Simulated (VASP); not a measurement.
# Ag3SF (Pm-3m) in VASP: single point with PBE

Aim: the single point of Ag3SF with PBE.

Program: VASP 6.6.1. These are calculated values, not measurements. Logs are shortened: lines on timing, memory, paths and dates and some standing lists are left out, and cuts for length are marked.

**1. The cell of the first run**

Symmetry: Pm-3m, No. 221, cubic system. The conventional cell has a = 5.681 Å, b = 5.681 Å, c = 5.681 Å, α = 90.00°, β = 90.00°, γ = 90.00°. Within 5.3 Å of F (site symmetry m-3m) lie 12 Ag at 4.02 Å and 8 S at 4.92 Å. Within 3.7 Å of S (site symmetry m-3m) lie 6 Ag at 2.84 Å. Ag (site symmetry 4/mmm) has 2 S at 2.84 Å within 3.7 Å.

**2. Single point, PBE**

File INCAR:

```
PREC = Accurate
ENCUT = 520
EDIFF = 1E-7
ISMEAR = 0
SIGMA = 0.1
LREAL = F
LASPH = T
NELM = 80
ALGO = Normal
ISIF = 2
LWAVE = F
LCHARG = F
GGA = PE
NBANDS = 31
```

File KPOINTS:

```
Automatic mesh
0
Gamma
  4 4 4
```

File POSCAR:

```
Ag3SF
1.0
    5.6810000000      0.0000000000      0.0000000000
    0.0000000000      5.6810000000      0.0000000000
    0.0000000000      0.0000000000      5.6810000000
F S Ag
1 1 3
Direct
    0.0000000000      0.0000000000      0.0000000000
    0.5000000000      0.5000000000      0.5000000000
    0.5000000000      0.5000000000      0.0000000000
    0.5000000000      0.0000000000      0.5000000000
    0.0000000000      0.5000000000      0.5000000000
```

Potentials or basis: VASP PAW PBE potentials, release 64 (F, S, Ag).

On the command line:

```bash
$ cat potpaw_PBE.64/F/POTCAR potpaw_PBE.64/S/POTCAR potpaw_PBE.64/Ag/POTCAR > POTCAR
$ mpirun -np 1 vasp_std > vasp.out
```

OUTCAR:

```text
PREC = Accurate
   ENCUT = 520
   EDIFF = 1E-7
   ISMEAR = 0
   LREAL = F
   LASPH = T
   NELM = 80
   ISIF = 2
   GGA = PE

 ion  position               nearest neighbor table
   1  0.000  0.000  0.000-
   2  0.500  0.500  0.500-   3 2.84   4 2.84   5 2.84   3 2.84   4 2.84   5 2.84
   3  0.500  0.500  0.000-   2 2.84   2 2.84
   4  0.500  0.000  0.500-   2 2.84   2 2.84
   5  0.000  0.500  0.500-   2 2.84   2 2.84

  LATTYP: Found a simple cubic cell.
 ALAT       =     5.6810000000

  Lattice vectors:

 A1 = (   5.6810000000,   0.0000000000,   0.0000000000)
 A2 = (   0.0000000000,   5.6810000000,   0.0000000000)
 A3 = (   0.0000000000,   0.0000000000,   5.6810000000)

Analysis of symmetry for initial positions (statically):
=====================================================================
 Subroutine PRICEL returns:
 Original cell was already a primitive cell.

 Routine SETGRP: Setting up the symmetry group for a
 simple cubic supercell.

 Subroutine GETGRP returns: Found 48 space group operations
 (whereof 48 operations were pure point group operations)
 out of a pool of 48 trial point group operations.

The static configuration has the point symmetry O_h .

Analysis of symmetry for dynamics (positions and initial velocities):
=====================================================================
 Subroutine PRICEL returns:
 Original cell was already a primitive cell.

 Routine SETGRP: Setting up the symmetry group for a
 simple cubic supercell.

 Subroutine GETGRP returns: Found 48 space group operations
 (whereof 48 operations were pure point group operations)
 out of a pool of 48 trial point group operations.

The dynamic configuration has the point symmetry O_h .

 Subroutine INISYM returns: Found 48 space group operations
 (whereof 48 operations are pure point group operations),
 and found     1 'primitive' translations

----------------------------------------------------------------------------------------

                                     Primitive cell

  volume of cell :     183.3472

  direct lattice vectors                    reciprocal lattice vectors
     5.681000000  0.000000000  0.000000000     0.176025348  0.000000000  0.000000000
     0.000000000  5.681000000  0.000000000     0.000000000  0.176025348  0.000000000
     0.000000000  0.000000000  5.681000000     0.000000000  0.000000000  0.176025348

  length of vectors
     5.681000000  5.681000000  5.681000000     0.176025348  0.176025348  0.176025348

  position of ions in fractional coordinates (direct lattice)
     0.000000000  0.000000000  0.000000000
     0.500000000  0.500000000  0.500000000
     0.500000000  0.500000000  0.000000000
     0.500000000  0.000000000  0.500000000
     0.000000000  0.500000000  0.500000000

  ion indices of the primitive-cell ions
   primitive index   ion index
                 1           1
                 2           2
                 3           3
                 4           4
                 5           5

----------------------------------------------------------------------------------------

 KPOINTS: Automatic mesh

Automatic generation of k-mesh.
 Grid dimensions read from file:
 generate k-points for:    4    4    4

 Generating k-lattice:

  Cartesian coordinates                     Fractional coordinates (reciprocal lattice)
     0.044006337  0.000000000  0.000000000     0.250000000  0.000000000  0.000000000
     0.000000000  0.044006337  0.000000000     0.000000000  0.250000000  0.000000000
     0.000000000  0.000000000  0.044006337     0.000000000  0.000000000  0.250000000

  Length of vectors
     0.044006337  0.044006337  0.044006337

  Shift w.r.t. Gamma in fractional coordinates (k-lattice)
     0.000000000  0.000000000  0.000000000

 Subroutine IBZKPT returns following result:
 ===========================================

 Found     10 irreducible k-points:

 Following reciprocal coordinates:
            Coordinates               Weight
  0.000000  0.000000  0.000000      1.000000
  0.250000  0.000000  0.000000      6.000000
  0.500000  0.000000  0.000000      3.000000
  0.250000  0.250000  0.000000     12.000000
  0.500000  0.250000  0.000000     12.000000
  0.500000  0.500000  0.000000      3.000000
  0.250000  0.250000  0.250000      8.000000
  0.500000  0.250000  0.250000     12.000000
  0.500000  0.500000  0.250000      6.000000
  0.500000  0.500000  0.500000      1.000000
   k-points           NKPTS =     10   k-points in BZ     NKDIM =     10   number of bands    NBANDS=     31
   number of dos      NEDOS =    301   number of ions     NIONS =      5
   total plane-waves  NPLWV =  74088
   dimension x,y,z NGX =    42 NGY =   42 NGZ =   42
   dimension x,y,z NGXF=    84 NGYF=   84 NGZF=   84
   ions per type =               1   1   3
   NGX,Y,Z   is equivalent  to a cutoff of  12.29, 12.29, 12.29 a.u.
   NGXF,Y,Z  is equivalent  to a cutoff of  24.58, 24.58, 24.58 a.u.
 SYSTEM =  unknown system
   PREC   = accura    normal or accurate (medium, high low for compatibility)
   ISTART =      0    job   : 0-new  1-cont  2-samecut
   ICHARG =      2    charge: 1-file 2-atom 10-const
   ISPIN  =      1    spin polarized calculation?
   LNONCOLLINEAR =      F non collinear calculations
   LSORBIT =      F    spin-orbit coupling
   LASPH  =      T    aspherical Exc in radial PAW
   ENCUT  =  520.0 eV  38.22 Ry    6.18 a.u.  10.56 10.56 10.56*2*pi/ulx,y,z
   NELM   =     80;   NELMIN=  2; NELMDL= -5     # of ELM steps
   EDIFF  = 0.1E-06   stopping-criterion for ELM
   LREAL  =      F    real-space projection
   EDIFFG = 0.1E-05   stopping-criterion for IOM
   NSW    =      0    number of steps for IOM
   IBRION =     -1    ionic relax: 0-MD 1-quasi-New 2-CG
   NFREE  =      0    steps in history (QN), initial steepest desc. (CG)
   ISIF   =      2    stress and relaxation
   ISYM   =      2    0-nonsym 1-usesym 2-fastsym
   POTIM  = 0.5000    time-step for ionic-motion
   TEBEG  =    0.0;   TEEND  =   0.0 temperature during run
   PSTRESS=    0.0 pullay stress
   NELECT =      46.0000    total number of electrons
   NUPDOWN=      -1.0000    fix difference up-down
   EMIN   =  10.00;   EMAX   =-10.00  energy-range for DOS
   EFERMI =   0.00;   METHOD = LEGACY
   ISMEAR =     0;   SIGMA  =   0.10  broadening in eV -4-tet -1-fermi 0-gaus
   EFERMI_NEDOS =   21; number of points for ismear=-14 and -15
   IALGO  =     38    algorithm
   IMIX   =      4    mixing-type and parameters
     AMIX     =   0.40;   BMIX     =  1.00
     AMIX_MAG =   1.60;   BMIX_MAG =  1.00
  volume/ion in A,a.u.               =      36.67       247.46
  Fermi-wavevector in a.u.,A,eV,Ry     =   1.032530  1.951199 14.505417  1.066118
  Thomas-Fermi vector in A             =   2.166732
   LORBIT       =      0    0 simple, 1 ext, 2 COOP (PROOUT), +10 PAW based schemes
   GGA     = PE    functional components
   LHFCALC =     F    Hartree Fock is set to
   AEXX    =    0.0000 exact exchange contribution
   IVDW    =     0    specifies the selected vdW correction
   LEPSILON=     F    determine dielectric tensor
   LRPA    =     F    only Hartree local field effects (RPA)
 non-spin polarized calculation
 Gauss-broadening in eV      SIGMA  =   0.10
  energy-cutoff  :      520.00
  volume of cell :      183.35
 maximum number of plane-waves:      4972
   NGX = 21   NGY = 21   NGZ = 21

 number of electron      45.9999959 magnetization

 Free energy of the ion-electron system (eV)
  ---------------------------------------------------
  ext. energy  EPLUGINS =         0.00000000
  ---------------------------------------------------
  free energy    TOTEN  =       -12.85733383 eV

  energy without entropy =      -12.85149386  energy(sigma->0) =      -12.85441385

 E-fermi :  -0.7126     XC(G=0):  -7.0816

 val. band max:       -0.7981638672   @ k =   0.0000   0.0000   0.0000
 cond. band min:      -0.1647598094   @ k =   0.2500   0.0000   0.0000
 fundamental gap:      0.6334040578
 Fermi energy:        -0.7125779560

 k-point     1 :       0.0000    0.0000    0.0000
  band No.  band energies     occupation
      1     -19.3136      2.00000
      2     -12.5140      2.00000
      3      -3.7197      2.00000
      4      -3.7197      2.00000
      5      -3.7197      2.00000
      6      -3.5169      2.00000
[... 23 lines left out ...]
     30       6.7576      0.00000
     31       6.7576      0.00000

 k-point     2 :       0.2500    0.0000    0.0000
  band No.  band energies     occupation
      1     -19.3135      2.00000
      2     -12.4835      2.00000
      3      -4.1883      2.00000
      4      -3.7484      2.00000
      5      -3.7484      2.00000
      6      -3.7119      2.00000
[... 23 lines left out ...]
     30       5.9169      0.00000
     31       6.0750      0.00000

 k-point     3 :       0.5000    0.0000    0.0000
  band No.  band energies     occupation
      1     -19.3134      2.00000
      2     -12.4522      2.00000
      3      -4.6210      2.00000
      4      -3.7893      2.00000
      5      -3.7893      2.00000
      6      -3.7037      2.00000
[... 23 lines left out ...]
     30       5.7325      0.00000
     31       5.7325      0.00000

 k-point     4 :       0.2500    0.2500    0.0000
  band No.  band energies     occupation
      1     -19.3134      2.00000
      2     -12.4526      2.00000
      3      -4.2917      2.00000
      4      -4.2488      2.00000
      5      -3.8595      2.00000
      6      -3.6339      2.00000
[... 159 lines left out ...]
     30       6.1537      0.00000
     31       6.8748      0.00000

 k-point     9 :       0.5000    0.5000    0.2500
  band No.  band energies     occupation
      1     -19.3131      2.00000
      2     -12.3575      2.00000
      3      -4.7825      2.00000
      4      -4.7825      2.00000
      5      -4.4665      2.00000
      6      -3.5197      2.00000
[... 23 lines left out ...]
     30       5.5805      0.00000
     31       6.7306      0.00000

 k-point    10 :       0.5000    0.5000    0.5000
  band No.  band energies     occupation
      1     -19.3129      2.00000
      2     -12.3250      2.00000
      3      -4.8290      2.00000
      4      -4.8290      2.00000
      5      -4.8290      2.00000
      6      -3.5230      2.00000
[... 23 lines left out ...]
     30       4.9130      0.00000
     31       6.7441      0.00000

------------------------ aborting loop because EDIFF is reached ----------------------------------------

  FORCE on cell =-STRESS in cart. coord.  units (eV):
  Direction    XX          YY          ZZ          XY          YZ          ZX
  --------------------------------------------------------------------------------------
  -------------------------------------------------------------------------------------
  Total       -7.4254757     -7.4254757     -7.4254757     -0.0000000      0.0000000     -0.0000000
  in kB      -64.8874183    -64.8874183    -64.8874183     -0.0000000      0.0000000     -0.0000000
  external PRESSURE =     -64.8874183 kB  Pullay stress =       0.0000000 kB

 VOLUME and BASIS-vectors are now :
 -----------------------------------------------------------------------------
  energy-cutoff  :      520.00
  volume of cell :      183.35
      direct lattice vectors                 reciprocal lattice vectors
     5.681000000  0.000000000  0.000000000     0.176025348  0.000000000  0.000000000
     0.000000000  5.681000000  0.000000000     0.000000000  0.176025348  0.000000000
     0.000000000  0.000000000  5.681000000     0.000000000  0.000000000  0.176025348

 POSITION                                       TOTAL-FORCE (eV/Angst)
 -----------------------------------------------------------------------------------
      0.00000      0.00000      0.00000         0.000000      0.000000      0.000000
      2.84050      2.84050      2.84050         0.000000      0.000000      0.000000
      2.84050      2.84050      0.00000         0.000000      0.000000      0.000000
      2.84050      0.00000      2.84050         0.000000      0.000000      0.000000
      0.00000      2.84050      2.84050         0.000000      0.000000      0.000000
 -----------------------------------------------------------------------------------
    total drift:                                0.000000     -0.000000     -0.000000

  FREE ENERGIE OF THE ION-ELECTRON SYSTEM (eV)
  ---------------------------------------------------
  free  energy   TOTEN  =       -12.8573338335 eV

  energy  without entropy=      -12.8514938616  energy(sigma->0) =      -12.85441385
```

Run time: 43 s. Hardware: 1 thread of Intel Xeon 6975P-C (Granite Rapids), shared host; peak memory 0.27 GiB.

What came out:

| Property | Result |
| --- | --- |
| Free energy | -12.8573 eV |
| Pressure | -6.5 GPa |
| Band gap on the k mesh | 0.06 eV (least direct gap 0.11 eV) |

Caveat: the cell stands under tension; the smearing spreads over this small gap. A k mesh can miss the band edges.

The gap in the log of VASP goes by the Fermi energy; the results here count the filled bands.